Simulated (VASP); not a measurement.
VASP runs on SrVO3 (space group Pm-3m) share one base input (PBE GGA, plane waves, VASP's PBE PAW potentials (set 64)) and change the settings named in each case.

KPOINTS:
```
Automatic mesh
0
Gamma
7 7 7
0 0 0
```

POSCAR:
```
SrVO3
1
    3.9691560000     0.0000000000     0.0000000000
    0.0000000000     3.9691560000     0.0000000000
    0.0000000000     0.0000000000     3.9691560000
Sr V O
1 1 3
Direct
  0.0000000000   0.0000000000   0.0000000000
  0.5000000000   0.5000000000   0.5000000000
  0.5000000000   0.0000000000   0.5000000000
  0.0000000000   0.5000000000   0.5000000000
  0.5000000000   0.5000000000   0.0000000000
```

**INCAR**
```
SYSTEM = SrVO3
PREC = Accurate
ENCUT = 400
EDIFF = 1E-6
NELM = 100
ALGO = Normal
LREAL = .FALSE.
LASPH = .TRUE.
ISMEAR = 0
SIGMA = 0.1
GGA = PE
LMAXMIX = 4
LWAVE = .FALSE.
LCHARG = .FALSE.
ISIF = 2
ISPIN = 2
LORBIT = 11
```

POTCAR, in this order: Sr_sv V_sv O (PBE.64 set). Program: vasp_std. The INCAR's line for the spin-polarised start is left out here.

```csv
change,E(σ→0) (eV/atom),pressure (GPa),−TS (eV)
base run,-7.8309,-17.38,-0.0091
GGA = PS,-8.2030,?,-0.0091
"GGA_COMPAT = .FALSE., ISPIN removed, LNONCOLLINEAR = .TRUE., LSORBIT = .TRUE., another spin-polarised start, program vasp_ncl",-7.8498,-17.38,?
KPOINTS 4×4×4 Γ-centred mesh,-7.8190,-16.66,-0.0123
```

Some entries are withheld; supply them.

- GGA_COMPAT = .FALSE., ISPIN removed, LNONCOLLINEAR = .TRUE., LSORBIT = .TRUE., another spin-polarised start, program vasp_ncl, −TS (eV): -0.0090
- GGA = PS, pressure (GPa): -23.51

Energies of different potentials or functionals have different zeros.  The run has a spin-polarised start. At 400 eV the pressure can carry a Pulay error.

Left out are runs that ran out of time, are held back, or changed the cell or the kind of run, fixed moments of cells without a moment, rows past the twelfth, gaps on odd meshes, pressures of charged cells and columns that move by less than the noise.

The structure comes from a computed database's SrVO3 entry; how it stands against other phases isn't given here. The cell was not relaxed at this level, its lattice was scaled by up to 2.5 %.
